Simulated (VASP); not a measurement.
Method: PBE GGA, VASP's PBE PAW potentials (set 64) (plane waves; VASP).

Input for VASP

**INCAR**
```
! general
SYSTEM   =  Ag
PREC     =  Accurate
ENCUT    =  400   ! plane-wave cut-off (eV)
LREAL    =  F   ! projection in real space or not
LASPH    =  T

! electronic loop
EDIFF    =  1E-8   ! SCF stop (eV)
NELM     =  100
ALGO     =  Normal
LMAXMIX  =  4   ! l cut-off of mixed one-centre charges

! smearing
ISMEAR   =  1
SIGMA    =  0.1   ! width (eV)

! functional
GGA      =  PE   ! PBE

! ions
IBRION   =  1   ! quasi-Newton
NSW      =  30   ! most ionic steps
ISIF     =  2
EDIFFG   =  -0.001   ! ionic stop

! output
LWAVE    =  F
LCHARG   =  F
```

### KPOINTS
```
Automatic mesh
0
Gamma
13 13 13
0 0 0
```

### POSCAR
```
Ag
1.0
  0.0000000000   2.0978234689   2.0978234689
  2.0978234689   0.0000000000   2.0978234689
  2.0978234689   2.0978234689   0.0000000000
Ag
1
Cart
  0.0000000000   0.0000000000   0.0000000000
```

POTCAR, in this order: Ag (PBE.64 set). Program: vasp_std.

Output

OUTCAR:
```
 ion  position               nearest neighbor table
   1  0.000  0.000  0.000-
  LATTYP: Found a face centered cubic cell.
 ALAT       =     4.1956469378
 Subroutine PRICEL returns:
 Original cell was already a primitive cell.
 Subroutine GETGRP returns: Found 48 space group operations
The static configuration has the point symmetry O_h .
The dynamic configuration has the point symmetry O_h .
 Subroutine INISYM returns: Found 48 space group operations
 Subroutine IBZKPT returns following result:
 Found     84 irreducible k-points:

 Following reciprocal coordinates:
            Coordinates               Weight
  0.000000  0.000000  0.000000      1.000000
  0.076923  0.000000  0.000000      8.000000
  0.153846  0.000000  0.000000      8.000000
  0.230769  0.000000  0.000000      8.000000
  0.307692  0.000000  0.000000      8.000000
  0.384615  0.000000  0.000000      8.000000
  0.461538  0.000000  0.000000      8.000000
  0.076923  0.076923  0.000000      6.000000
  0.153846  0.076923  0.000000     24.000000
  0.230769  0.076923  0.000000     24.000000
...
```

File OSZICAR:
```
       N       E                     dE             d eps       ncg     rms          rms(c)
DAV:   1     0.344344657064E+02    0.34434E+02   -0.49438E+03  1680   0.872E+02
DAV:   2    -0.266915101633E+01   -0.37104E+02   -0.34983E+02  1568   0.176E+02
DAV:   3    -0.294128892219E+01   -0.27214E+00   -0.27203E+00  1790   0.184E+01
DAV:   4    -0.294186479382E+01   -0.57587E-03   -0.57586E-03  1756   0.789E-01
DAV:   5    -0.294186895791E+01   -0.41641E-05   -0.41633E-05  1734   0.601E-02    0.424E+00
DAV:   6    -0.271615370652E+01    0.22572E+00   -0.11402E+00  1538   0.114E+01    0.287E+00
DAV:   7    -0.271079247571E+01    0.53612E-02   -0.55753E-03  1597   0.813E-01    0.166E+00
DAV:   8    -0.270857761120E+01    0.22149E-02   -0.67957E-04  1562   0.274E-01    0.558E-02
DAV:   9    -0.270858713513E+01   -0.95239E-05   -0.70556E-06  1761   0.243E-02    0.136E-02
DAV:  10    -0.270859402447E+01   -0.68893E-05   -0.38953E-06  1626   0.246E-02    0.476E-03
DAV:  11    -0.270859377678E+01    0.24770E-06   -0.48401E-08  1744   0.225E-03    0.382E-04
DAV:  12    -0.270859374506E+01    0.31718E-07   -0.35460E-09   989   0.614E-04    0.766E-05
DAV:  13    -0.270859375100E+01   -0.59392E-08   -0.65442E-11   794   0.952E-05
   1 F= -.27085938E+01 E0= -.27083645E+01  d E =-.270859E+01
```

OUTCAR:
```
------------------------ aborting loop because EDIFF is reached ----------------------------------------
  FORCE on cell =-STRESS in cart. coord.  units (eV):
  Direction    XX          YY          ZZ          XY          YZ          ZX
  --------------------------------------------------------------------------------------
  Total       -0.3790362     -0.3790362     -0.3790362     -0.0000000     -0.0000000      0.0000000
  in kB      -32.8892837    -32.8892837    -32.8892837     -0.0000000     -0.0000000      0.0000000
  external PRESSURE =     -32.8892837 kB  Pullay stress =       0.0000000 kB
  volume of cell :       18.46
      direct lattice vectors                 reciprocal lattice vectors
     0.000000000  2.097823469  2.097823469    -0.238342266  0.238342266  0.238342266
     2.097823469  0.000000000  2.097823469     0.238342266 -0.238342266  0.238342266
     2.097823469  2.097823469  0.000000000     0.238342266  0.238342266 -0.238342266
 POSITION                                       TOTAL-FORCE (eV/Angst)
 -----------------------------------------------------------------------------------
      0.00000      0.00000      0.00000        -0.000000     -0.000000     -0.000000
 -----------------------------------------------------------------------------------
    total drift:                               -0.000000     -0.000000     -0.000000
  FREE ENERGIE OF THE ION-ELECTRON SYSTEM (eV)
  ---------------------------------------------------
  free  energy   TOTEN  =        -2.7085937510 eV

  energy  without entropy=       -2.7079058923  energy(sigma->0) =       -2.70836446

 reached required accuracy - stopping structural energy minimisation
```
(Selected blocks of OUTCAR.)

### OUTCAR
```
 val. band max:        7.5638913324   @ k =  -0.4615   0.0769   0.0000

 cond. band min:       7.5774077823   @ k =   0.4615   0.3077   0.0000


 Fermi energy:         7.5653140492

 k-point     1 :       0.0000    0.0000    0.0000
  band No.  band energies     occupation
      1       0.1700      2.00000
      2       2.8346      2.00000
      3       2.8347      2.00000
      4       2.8347      2.00000
      5       3.7308      2.00000
      6       3.7308      2.00000
      7      23.2020      0.00000
      8      26.3087      0.00000
      9      26.3087      0.00000

 k-point     2 :       0.0769    0.0000    0.0000
  band No.  band energies     occupation
      1       0.3426      2.00000
      2       2.8002      2.00000
      3       2.8787      2.00000
      4       2.8787      2.00000
      5       3.7154      2.00000
      6       3.7154      2.00000
      7      23.1378      0.00000
      8      24.9217      0.00000
      9      26.3314      0.00000

 k-point     3 :       0.1538    0.0000    0.0000
  band No.  band energies     occupation
      1       0.8184      2.00000
      2       2.7528      2.00000
      3       2.9745      2.00000
      4       2.9745      2.00000
      5       3.7049      2.00000
      6       3.7049      2.00000
      7      21.4928      0.00000
      8      23.9885      0.00000
      9      26.3294      0.00000

 k-point     4 :       0.2308    0.0000    0.0000
  band No.  band energies     occupation
      1       1.3682      2.00000
      2       2.9527      2.00000
      3       3.0173      2.00000
      4       3.0173      2.00000
      5       3.7973      2.00000
      6       3.7973      2.00000
      7      18.6478      0.00000
      8      23.7797      0.00000
      9      26.1153      0.00000

 k-point     5 :       0.3077    0.0000    0.0000
  band No.  band energies     occupation
      1       1.5611      2.00000
      2       2.9622      2.00000
      3       2.9622      2.00000
...
```

The crystal is elemental Ag in the fcc structure, a metal: the printed band maximum and minimum are only the mesh levels on either side of the Fermi energy, not the edges of a gap. This cell is one point of a volume scan, at 1.04 of the reference volume. The start is the result of an earlier pass.
